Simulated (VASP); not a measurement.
Input for VASP

File POSCAR:
```
MnAs
1.0
  1.6020460556  -2.7748239448   0.0000000000
  1.6020460556   2.7748239448   0.0000000000
  0.0000000000   0.0000000000   5.4749635845
Mn As
2 2
Cart
  0.0000000000   0.0000000000   2.7374817923
  0.0000000000   0.0000000000   0.0000000000
  1.6020460556   0.9249431648   1.3687408961
  1.6020460556  -0.9249431648   4.1062226884
```

INCAR:
```
SYSTEM = MnAs
PREC = Accurate
ENCUT = 500
EDIFF = 1E-6
NELM = 100
ALGO = Normal
LREAL = .FALSE.
LASPH = .TRUE.
ISMEAR = 1
SIGMA = 0.1
LMAXMIX = 4
ISPIN = 2
MAGMOM = 1.8 1.8 -0.1 -0.1
LORBIT = 10
LWAVE = .FALSE.
LCHARG = .FALSE.
IBRION = 2
ISIF = 3
NSW = 40
EDIFFG = -0.02
PSTRESS = 300
```

KPOINTS:
```
Automatic mesh
0
Gamma
11 11 6
0 0 0
```

POTCAR, in this order: Mn_pv As (LDA.64 set). Program: vasp_std.

Write an equivalent input for Quantum ESPRESSO's pw.x.

One equivalent input (not run):
```
&CONTROL
  calculation = 'vc-relax'
  pseudo_dir = './pseudo'
  outdir = './out'
  tprnfor = .true.
  tstress = .true.
  nstep = 40
  forc_conv_thr = 0.00078
/
&SYSTEM
  ibrav = 0
  nat = 4
  ntyp = 2
  ecutwfc = 96
  occupations = 'smearing'
  smearing = 'methfessel-paxton'
  degauss = 0.00735
  input_dft = 'pz'
  nspin = 2
  starting_magnetization(1) = 0.18
  starting_magnetization(2) = -0.01
/
&ELECTRONS
  conv_thr = 7.3e-08
  electron_maxstep = 100
/
&IONS
/
&CELL
  press = 300
/
ATOMIC_SPECIES
  Mn 54.938 Mn.upf
  As 74.922 As.upf
CELL_PARAMETERS angstrom
     1.6020461   -2.7748239    0.0000000
     1.6020461    2.7748239    0.0000000
     0.0000000    0.0000000    5.4749636
ATOMIC_POSITIONS crystal
  Mn   0.0000000  0.0000000  0.5000000
  Mn   0.0000000  0.0000000  0.0000000
  As   0.3333330  0.6666670  0.2500000
  As   0.6666670  0.3333330  0.7500000
K_POINTS automatic
  11 11 6 0 0 0
```
The two are equivalent in intent, not identical: the potentials are each code's own (VASP's PAW set, PseudoDojo norm-conserving files in pw.x), so ENCUT and ecutwfc are chosen apart and not converted; conv_thr bounds pw.x's estimated SCF error, while EDIFF bounds the energy change between steps; starting_magnetization is a fraction of the valence charge and MAGMOM a moment in μB, so they match only roughly; forc_conv_thr acts on force components and is met together with etot_conv_thr.

The compound is MnAs in the NiAs type structure. This run relaxes it under an external pressure of 30 GPa. Symmetry was kept, so distortions that lower it aren't found.
